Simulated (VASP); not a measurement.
A convergence study with VASP on Mg (hcp): a few settings are varied, all else stays as given below, so the limit is that of these other settings. The cell's lengths are 1 % over those of the tabulated start and one atom is moved, so it is off equilibrium.

```xyz
2
Lattice="1.6211 -2.8077 0.0000 1.6211 2.8077 0.0000 0.0000 0.0000 5.2621" Properties=species:S:1:pos:R:3 pbc="T T T"
Mg     1.6211     0.9359     1.3155
Mg     1.6817    -0.9359     3.9466
```

Computed with PBE GGA, VASP's PBE PAW potentials (set 64) (plane waves; VASP 6.6.1). The last row used: 550 eV cut-off, 10×10×6 Γ-centred mesh, first-order Methfessel-Paxton smearing of 0.10 eV, potentials Mg.

```
setting                      E (eV/atom)  pressure (GPa)  electronic steps
---------------------------  -----------  --------------  ----------------
ALGO = Normal, EDIFF = 1E-2      -1.5024           -1.93                 6
ALGO = Normal, EDIFF = 1E-3      -1.4987           -1.37                 8
ALGO = Normal, EDIFF = 1E-4      -1.4987           -1.37                 8
ALGO = Normal, EDIFF = 1E-5      -1.4987           -1.35                 9
ALGO = Normal, EDIFF = 1E-6      -1.4987           -1.35                10
ALGO = Normal, EDIFF = 1E-7      -1.4987           -1.35                11
ALGO = Normal, EDIFF = 1E-8      -1.4987           -1.35                12
ALGO = Normal, EDIFF = 1E-9      -1.4987           -1.35                12
ALGO = Fast, EDIFF = 1E-2        -1.5024           -1.92                 6
ALGO = Fast, EDIFF = 1E-3        -1.4987           -1.38                 8
ALGO = Fast, EDIFF = 1E-4        -1.4987           -1.38                 8
ALGO = Fast, EDIFF = 1E-5        -1.4987           -1.35                 9
ALGO = Fast, EDIFF = 1E-6        -1.4987           -1.36                10
ALGO = Fast, EDIFF = 1E-7        -1.4987           -1.35                11
ALGO = Fast, EDIFF = 1E-8        -1.4987           -1.35                13
ALGO = Fast, EDIFF = 1E-9        -1.4987           -1.35                14
```

Left out are rungs that failed or repeat a setting and relaxations that didn't move; long series are thinned to 24 rows.

The compound is Mg in the hcp structure. The cell was not relaxed at this level, it is distorted from the ideal structure.
